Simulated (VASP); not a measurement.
CrSe2, 3 atoms in the cell. The cell holds a slab with vacuum, 3 atoms: a = 3.173 Å, b = 3.173 Å, c = 32.000 Å, α = 90.00°, β = 90.00°, γ = 120.00°. The cell was built by a generator and needn't be a form met in nature.

| Item | Value |
| --- | --- |
| Program | VASP 6.6.1 |
| Task | single point |
| Functional | PBE |
| Dispersion | D3(BJ) |
| Potentials or basis | VASP PAW PBE potentials, release 64 (Cr_pv, Se) |
| Cutoff | 520 eV |
| k mesh | 12 × 12 × 1 |
| Occupations | gaussian, width 0.02 eV |
| Spin | no spin polarisation |
| Dipole correction | yes |
| Further INCAR settings | ALGO = Fast; EDIFF = 1e-07; NBANDS = 19 |

Potentials or basis: VASP PAW PBE potentials, release 64 (Cr_pv, Se).

Launch:

```bash
$ cat potpaw_PBE.64/Cr_pv/POTCAR potpaw_PBE.64/Se/POTCAR > POTCAR
$ mpirun -np 1 vasp_std > vasp.out
```

Hardware: 1 thread of Intel(R) Xeon(R) Platinum 8375C CPU @ 2.90GHz (Ice Lake), with other jobs on the host.

How long does it take, and how much memory?

Run time: 2.2 min on 1 thread of Intel(R) Xeon(R) Platinum 8375C CPU @ 2.90GHz (Ice Lake), on a shared host, peak memory 0.42 GiB. Counts: scf iterations 27, k points 19.
